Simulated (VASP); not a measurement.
Method: LDA (Ceperley-Alder, Perdew-Zunger), VASP's LDA PAW potentials (set 64) (plane waves; VASP).

VASP input:

INCAR:
```
ALGO=Normal
EDIFF=1E-6
ENCUT=300
ISIF=2
ISMEAR=-1
LASPH=.TRUE.
LCHARG=.FALSE.
LMAXMIX=6
LREAL=.FALSE.
LWAVE=.FALSE.
NELM=100
PREC=Accurate
SIGMA=0.05
SYSTEM=HgSe
```

### KPOINTS
```
kpoints
0
Gamma
 4 4 2
0 0 0
```

POSCAR:
```
HgSe
1
    3.8278950000    -2.2113250000     0.0000000000
    3.8278950000     2.2113250000     0.0000000000
   -0.0072060000     0.0000000000     9.9015970000
Hg Se
3 3
Direct
  0.2782200000   0.7217800000   0.0000000000
  0.0001000000   0.2788000000   0.6666700000
  0.7212000000   0.9999000000   0.3333300000
  0.5060400000   0.4939600000   0.5000000000
  0.9997900000   0.5063700000   0.1666500000
  0.4936300000   0.0002100000   0.8333500000
```

POTCAR, in this order: Hg Se (LDA.64 set). Program: vasp_std.

Output of the run:

OUTCAR:
```
 ion  position               nearest neighbor table
   1  0.278  0.722  0.000-   5 2.51   6 2.51   5 3.28   6 3.28
   2  0.000  0.279  0.667-   6 2.51   4 2.51   4 3.28   6 3.28
   3  0.721  1.000  0.333-   5 2.51   4 2.51   4 3.28   5 3.28
   4  0.506  0.494  0.500-   2 2.51   3 2.51   3 3.28   2 3.28
   5  1.000  0.506  0.167-   3 2.51   1 2.51   1 3.28   3 3.28
   6  0.494  0.000  0.833-   2 2.51   1 2.51   1 3.28   2 3.28
  LATTYP: Found a base centered monoclinic cell.
 ALAT       =     7.6557900000
 B/A-ratio  =     0.5776869533
 C/A-ratio  =     1.2933478612
 COS(beta)  =    -0.0007277612
 Subroutine PRICEL returns:
 Original cell was already a primitive cell.
 Subroutine GETGRP returns: Found  2 space group operations
The static configuration has the point symmetry C_2 .
The dynamic configuration has the point symmetry C_2 .
 Subroutine INISYM returns: Found  2 space group operations
 Subroutine IBZKPT returns following result:
 Found     14 irreducible k-points:

 Following reciprocal coordinates:
            Coordinates               Weight
  0.000000  0.000000  0.000000      1.000000
  0.250000  0.000000 -0.000000      4.000000
  0.500000  0.000000 -0.000000      2.000000
  0.250000  0.250000 -0.000000      2.000000
  0.500000  0.250000 -0.000000      4.000000
 -0.250000  0.250000  0.000000      2.000000
  0.500000  0.500000 -0.000000      1.000000
  0.000000  0.000000  0.500000      1.000000
  0.250000  0.000000  0.500000      4.000000
  0.500000  0.000000  0.500000      2.000000
  0.250000  0.250000  0.500000      2.000000
  0.500000  0.250000  0.500000      4.000000
 -0.250000  0.250000  0.500000      2.000000
  0.500000  0.500000  0.500000      1.000000
   k-points           NKPTS =     14   k-points in BZ     NKDIM =     14   number of bands    NBANDS=     32
   number of dos      NEDOS =    301   number of ions     NIONS =      6
   total plane-waves  NPLWV =  43904
...
```

File OSZICAR:
```
       N       E                     dE             d eps       ncg     rms          rms(c)
DAV:   1     0.279459242343E+03    0.27946E+03   -0.18639E+04   896   0.976E+02
DAV:   2    -0.176903376089E+01   -0.28123E+03   -0.27622E+03  1016   0.286E+02
DAV:   3    -0.171554933903E+02   -0.15386E+02   -0.15308E+02  1096   0.666E+01
DAV:   4    -0.173001934077E+02   -0.14470E+00   -0.14463E+00   936   0.649E+00
DAV:   5    -0.173016249791E+02   -0.14316E-02   -0.14314E-02  1120   0.608E-01    0.122E+01
DAV:   6    -0.161484252889E+02    0.11532E+01   -0.30897E+00  1080   0.155E+01    0.937E+00
DAV:   7    -0.161061829499E+02    0.42242E-01   -0.89100E-01  1104   0.422E+00    0.394E+00
DAV:   8    -0.160883084398E+02    0.17875E-01   -0.11038E-01   968   0.276E+00    0.473E-01
DAV:   9    -0.160861769677E+02    0.21315E-02   -0.15129E-02  1024   0.114E+00    0.115E-01
DAV:  10    -0.160861367740E+02    0.40194E-04   -0.75409E-04  1016   0.154E-01    0.810E-02
DAV:  11    -0.160861153708E+02    0.21403E-04   -0.18920E-04  1112   0.898E-02    0.296E-02
DAV:  12    -0.160861168074E+02   -0.14366E-05   -0.27199E-05   912   0.364E-02    0.125E-02
DAV:  13    -0.160861162552E+02    0.55217E-06   -0.10750E-06   664   0.904E-03
   1 F= -.16086116E+02 E0= -.16086112E+02  d E =-.859344E-05
```

File OUTCAR:
```
------------------------ aborting loop because EDIFF is reached ----------------------------------------
  FORCE on cell =-STRESS in cart. coord.  units (eV):
  Direction    XX          YY          ZZ          XY          YZ          ZX
  --------------------------------------------------------------------------------------
  Total       -3.2623461     -3.2570862     -3.6636577      0.0000000      0.0000000      0.0145860
  in kB      -31.1811967    -31.1309236    -35.0168952      0.0000000      0.0000000      0.1394121
  external PRESSURE =     -32.4430052 kB  Pullay stress =       0.0000000 kB
  volume of cell :      167.63
      direct lattice vectors                 reciprocal lattice vectors
     3.827895000 -2.211325000  0.000000000     0.130620093 -0.226108781  0.000095060
     3.827895000  2.211325000  0.000000000     0.130620093  0.226108781  0.000095060
    -0.007206000  0.000000000  9.901597000     0.000000000  0.000000000  0.100993809
  FREE ENERGIE OF THE ION-ELECTRON SYSTEM (eV)
  ---------------------------------------------------
  free  energy   TOTEN  =       -16.0861162552 eV

  energy  without entropy=      -16.0861076618  energy(sigma->0) =      -16.08611196
```
(Selected blocks of OUTCAR.)

The structure comes from a computed database's HgSe entry; how it stands against other phases isn't given here. The cell was not relaxed at this level.
